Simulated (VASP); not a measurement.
Output of a VASP run:

### OSZICAR
```
...
DAV:   1    -0.276833501722E+03    0.15920E-02   -0.14920E+00   632   0.204E+00    0.291E-01
RMM:   2    -0.276841335256E+03   -0.78335E-02   -0.87497E-02   632   0.482E-01    0.104E-01
RMM:   3    -0.276843066320E+03   -0.17311E-02   -0.14216E-02   669   0.195E-01    0.768E-02
RMM:   4    -0.276843187724E+03   -0.12140E-03   -0.16745E-03   647   0.699E-02    0.483E-02
RMM:   5    -0.276843206599E+03   -0.18875E-04   -0.40157E-04   637   0.353E-02    0.132E-02
RMM:   6    -0.276843212964E+03   -0.63656E-05   -0.98391E-05   523   0.156E-02
   9 F= -.27684321E+03 E0= -.27683201E+03  d E =-.138218E-01  mag=     1.0000
       N       E                     dE             d eps       ncg     rms          rms(c)
DAV:   1    -0.276847048616E+03   -0.38420E-02   -0.11400E-01   704   0.565E-01    0.738E-02
RMM:   2    -0.276847546054E+03   -0.49744E-03   -0.59594E-03   632   0.123E-01    0.278E-02
RMM:   3    -0.276847663612E+03   -0.11756E-03   -0.97507E-04   667   0.502E-02    0.210E-02
RMM:   4    -0.276847672642E+03   -0.90296E-05   -0.12043E-04   527   0.183E-02    0.139E-02
RMM:   5    -0.276847672193E+03    0.44842E-06   -0.30127E-05   441   0.942E-03
  10 F= -.27684767E+03 E0= -.27683763E+03  d E =-.445923E-02  mag=     1.0000
       N       E                     dE             d eps       ncg     rms          rms(c)
DAV:   1    -0.276848686045E+03   -0.10134E-02   -0.10177E+00   632   0.169E+00    0.221E-01
RMM:   2    -0.276853179112E+03   -0.44931E-02   -0.53366E-02   632   0.366E-01    0.806E-02
RMM:   3    -0.276854225212E+03   -0.10461E-02   -0.85876E-03   666   0.149E-01    0.607E-02
RMM:   4    -0.276854313133E+03   -0.87921E-04   -0.10540E-03   647   0.544E-02    0.375E-02
RMM:   5    -0.276854326676E+03   -0.13543E-04   -0.25118E-04   636   0.275E-02    0.979E-03
RMM:   6    -0.276854330391E+03   -0.37146E-05   -0.58404E-05   483   0.118E-02
  11 F= -.27685433E+03 E0= -.27684741E+03  d E =-.111174E-01  mag=     1.0000
       N       E                     dE             d eps       ncg     rms          rms(c)
DAV:   1    -0.276854311945E+03    0.14731E-04   -0.14078E-02   704   0.198E-01    0.256E-02
RMM:   2    -0.276854375732E+03   -0.63787E-04   -0.75929E-04   632   0.435E-02    0.993E-03
RMM:   3    -0.276854389373E+03   -0.13641E-04   -0.12245E-04   513   0.178E-02    0.757E-03
RMM:   4    -0.276854389801E+03   -0.42777E-06   -0.15357E-05   404   0.653E-03
  12 F= -.27685439E+03 E0= -.27684779E+03  d E =-.111768E-01  mag=     1.0000
       N       E                     dE             d eps       ncg     rms          rms(c)
DAV:   1    -0.276855820490E+03   -0.14311E-02   -0.64260E-02   656   0.451E-01    0.699E-02
RMM:   2    -0.276856152083E+03   -0.33159E-03   -0.39612E-03   632   0.108E-01    0.247E-02
RMM:   3    -0.276856220820E+03   -0.68737E-04   -0.61929E-04   664   0.429E-02    0.161E-02
RMM:   4    -0.276856223958E+03   -0.31376E-05   -0.76473E-05   507   0.155E-02
  13 F= -.27685622E+03 E0= -.27685023E+03  d E =-.183416E-02  mag=     1.0000
       N       E                     dE             d eps       ncg     rms          rms(c)
DAV:   1    -0.276856398969E+03   -0.17815E-03   -0.47672E-02   688   0.388E-01    0.596E-02
RMM:   2    -0.276856647992E+03   -0.24902E-03   -0.29586E-03   632   0.933E-02    0.217E-02
RMM:   3    -0.276856701027E+03   -0.53035E-04   -0.47088E-04   668   0.373E-02    0.147E-02
RMM:   4    -0.276856703469E+03   -0.24415E-05   -0.57283E-05   481   0.135E-02
  14 F= -.27685670E+03 E0= -.27685118E+03  d E =-.231367E-02  mag=     1.0000
```

**OUTCAR**
```
------------------------ aborting loop because EDIFF is reached ----------------------------------------
  FORCE on cell =-STRESS in cart. coord.  units (eV):
  Direction    XX          YY          ZZ          XY          YZ          ZX
  --------------------------------------------------------------------------------------
  Total       -4.6179126     -4.5583017     -4.6067157      0.0538382      0.0271468      0.1043822
  in kB       -4.7802382     -4.7185318     -4.7686477      0.0557307      0.0281011      0.1080514
  external PRESSURE =      -4.7558059 kB  Pullay stress =       0.0000000 kB
  volume of cell :     1547.77
      direct lattice vectors                 reciprocal lattice vectors
    11.567395522  0.000000000  0.000000000     0.086449884  0.000000000  0.000000000
     0.000000000 11.567395522  0.000000000     0.000000000  0.086449884  0.000000000
     0.000000000  0.000000000 11.567395522     0.000000000  0.000000000  0.086449884
 POSITION                                       TOTAL-FORCE (eV/Angst)
 -----------------------------------------------------------------------------------
      5.78456      0.00598      0.00282        -0.003774     -0.009474      0.000701
      7.24916      1.45599      1.46139         0.014514     -0.001032     -0.007835
      8.67528      2.89180      0.00648        -0.006143      0.008068     -0.009994
     10.11129      4.31880      1.46058         0.005206     -0.005037     -0.010535
      8.67519      0.00098      2.89801        -0.005637     -0.000160      0.002520
     10.11108      1.45895      4.32174        -0.000508     -0.006253     -0.012555
      0.00035      0.00032      0.00164        -0.001798      0.003297     -0.004434
      1.44217      1.44402      1.44292         0.007060      0.000133      0.009927
      2.89638      2.89300      0.00365         0.007286      0.008719     -0.006260
      4.34371      4.34052      1.45122         0.003670      0.010529     -0.017750
      5.78477      5.78399      0.00058        -0.008543     -0.003699      0.001007
      7.22792      7.22676      1.44754        -0.005110      0.003717     -0.003436
      8.67549      8.67575     11.56666        -0.006764     -0.003439      0.003086
     10.12526     10.12656      1.44361        -0.010893     -0.010901      0.008185
      2.89499      0.00745      2.89668         0.003202     -0.011463      0.008578
      4.34461      1.45244      4.34543        -0.004004     -0.011719      0.000111
      5.78455      2.91689      2.91856        -0.002655     -0.003176     -0.003431
      7.14202      4.42244      4.42168         0.020219      0.016392      0.007697
      8.65026      5.78488      2.91752        -0.000073      0.008459      0.004080
     10.12034      7.22641      4.34083         0.000235     -0.000491      0.004798
      5.78512      0.00111      5.78564        -0.004132     -0.005451     -0.003494
      7.22702      1.45040      7.22590         0.000606     -0.002268      0.003706
      8.65026      2.92022      5.78322         0.002905      0.000545      0.013764
     10.12163      4.33923      7.22826        -0.006028      0.007810      0.000862
      8.67278      0.00160      8.67427         0.003471     -0.001884      0.002482
     10.12503      1.44136     10.12723        -0.003371      0.012256     -0.003542
     11.56736      5.78147      0.00205         0.001214      0.011273     -0.003256
      1.45355      7.24917      1.45811         0.000232      0.008171     -0.013873
      2.89062      8.67899      0.00561         0.009603     -0.005624     -0.005787
      4.31965     10.11753      1.45848        -0.016093     -0.002591     -0.008774
      0.00082      2.89340      2.89594        -0.003518      0.008234      0.001204
      1.44959      4.34081      4.34211        -0.015481      0.008707      0.005105
      2.91457      5.78199      2.91426         0.002761      0.000468      0.008510
      4.41512      7.15016      4.41550         0.006579      0.007980      0.001276
      5.78402      8.65265      2.91401         0.005325     -0.002650      0.005131
      7.22544     10.11956      4.34225         0.000842     -0.006279     -0.002654
     11.56613      0.00387      5.78418         0.006819     -0.005825      0.009213
      1.45811      1.45606      7.24777        -0.011122     -0.000270      0.020477
      2.91629      2.91714      5.78480         0.003186      0.004959      0.000272
      4.42093      4.42130      7.14534         0.000016      0.011745      0.016349
      7.15201      7.15326      7.15044        -0.005613     -0.011981      0.019687
      8.65340      8.65295      5.78269         0.000705      0.005260     -0.003263
     10.11178     10.11483      7.24915         0.000652     -0.006435      0.007081
      2.89424      0.00194      8.67540         0.004928     -0.008018     -0.008546
      4.32032      1.45809     10.11232        -0.007926     -0.005924      0.000103
      5.78443      2.91777      8.65144         0.006755      0.001956     -0.001103
      7.22777      4.33887     10.12199        -0.000637      0.010811     -0.004142
      8.65261      5.78273      8.65321        -0.005944     -0.010487     -0.007077
     10.11290      7.24742     10.11278         0.000650      0.008383      0.005744
      0.00098      8.67752      2.89517        -0.001293     -0.008483      0.005973
      1.45616     10.11703      4.32025        -0.002360     -0.005420     -0.007342
     11.56734      5.78375      5.78537         0.003724     -0.004628     -0.012805
      1.44667      7.22733      7.22691         0.010498     -0.000905      0.004692
      2.91539      8.65330      5.78445        -0.001136      0.004090      0.006719
      4.34232     10.12002      7.22720        -0.004746     -0.005151      0.004143
      0.00414      2.89171      8.67710        -0.009275      0.003024     -0.006065
...
```
(Selected blocks of OUTCAR.)

POSCAR:
```
Ge63
1
   11.5673955220     0.0000000000     0.0000000000
    0.0000000000    11.5673955220    -0.0000000000
   -0.0000000000    -0.0000000000    11.5673955220
Ge
63
Direct
  0.5000000000   0.0000000000   0.0000000000
  0.6250000000   0.1250000000   0.1250000000
  0.7500000000   0.2500000000   0.0000000000
  0.8750000000   0.3750000000   0.1250000000
  0.7500000000   0.0000000000   0.2500000000
  0.8750000000   0.1250000000   0.3750000000
  0.0000000000   0.0000000000   0.0000000000
  0.1250000000   0.1250000000   0.1250000000
  0.2500000000   0.2500000000   0.0000000000
  0.3750000000   0.3750000000   0.1250000000
  0.5000000000   0.5000000000   0.0000000000
  0.6250000000   0.6250000000   0.1250000000
  0.7500000000   0.7500000000   0.0000000000
  0.8750000000   0.8750000000   0.1250000000
  0.2500000000   0.0000000000   0.2500000000
  0.3750000000   0.1250000000   0.3750000000
  0.5000000000   0.2500000000   0.2500000000
  0.6254120000   0.3791300000   0.3785110000
  0.7500000000   0.5000000000   0.2500000000
  0.8750000000   0.6250000000   0.3750000000
  0.5000000000   0.0000000000   0.5000000000
  0.6250000000   0.1250000000   0.6250000000
  0.7500000000   0.2500000000   0.5000000000
  0.8750000000   0.3750000000   0.6250000000
  0.7500000000   0.0000000000   0.7500000000
  0.8750000000   0.1250000000   0.8750000000
  0.0000000000   0.5000000000   0.0000000000
  0.1250000000   0.6250000000   0.1250000000
  0.2500000000   0.7500000000   0.0000000000
  0.3750000000   0.8750000000   0.1250000000
  0.0000000000   0.2500000000   0.2500000000
  0.1250000000   0.3750000000   0.3750000000
  0.2500000000   0.5000000000   0.2500000000
  0.3759350000   0.6266870000   0.3753570000
  0.5000000000   0.7500000000   0.2500000000
  0.6250000000   0.8750000000   0.3750000000
  0.0000000000   0.0000000000   0.5000000000
  0.1250000000   0.1250000000   0.6250000000
  0.2500000000   0.2500000000   0.5000000000
  0.3760730000   0.3791390000   0.6264630000
  0.6245300000   0.6225650000   0.6284080000
  0.7500000000   0.7500000000   0.5000000000
  0.8750000000   0.8750000000   0.6250000000
  0.2500000000   0.0000000000   0.7500000000
  0.3750000000   0.1250000000   0.8750000000
  0.5000000000   0.2500000000   0.7500000000
  0.6250000000   0.3750000000   0.8750000000
  0.7500000000   0.5000000000   0.7500000000
  0.8750000000   0.6250000000   0.8750000000
  0.0000000000   0.7500000000   0.2500000000
  0.1250000000   0.8750000000   0.3750000000
  0.0000000000   0.5000000000   0.5000000000
  0.1250000000   0.6250000000   0.6250000000
  0.2500000000   0.7500000000   0.5000000000
  0.3750000000   0.8750000000   0.6250000000
  0.0000000000   0.2500000000   0.7500000000
  0.1250000000   0.3750000000   0.8750000000
  0.2500000000   0.5000000000   0.7500000000
  0.3750000000   0.6250000000   0.8750000000
  0.5000000000   0.7500000000   0.7500000000
  0.6250000000   0.8750000000   0.8750000000
  0.0000000000   0.7500000000   0.7500000000
  0.1250000000   0.8750000000   0.8750000000
```

Reconstruct the remaining input files.

This is not unique; one that fits is the input of the run itself, PBE GGA, plane waves, VASP's PBE PAW potentials (set 64).

File KPOINTS:
```
Regular mesh
0
G
 1 1 1
0 0 0
```

### INCAR
```
ALGO  =  Fast
EDIFF  =  1E-5
EDIFFG  =  -0.03
ENCUT  =  400
GGA  =  PE
IBRION  =  2
ISIF  =  2
ISMEAR  =  0
ISPIN  =  2
ISYM  =  0
LASPH  =  .True.
LCHARG  =  .False.
LMAXMIX  =  4
LORBIT  =  10
LREAL  =  Auto
LWAVE  =  .True.
MAGMOM  =  63*0.0159
NELECT  =  251.0
NELM  =  100
NELMIN  =  4
NSW  =  60
NUPDOWN  =  1
PREC  =  Normal
SIGMA  =  0.05
SYSTEM  =  Ge63
```

POTCAR, in this order: Ge (PBE.64 set). Program: vasp_gam.

The cell is charged, with a uniform compensating background. The supercell is sampled at Γ alone, which is coarse: total energies, pressure and levels can be off, energies of defects by several tenths of an eV.

The cell is a supercell with a defect, built from Ge (diamond): vac_Ge, charge +1.
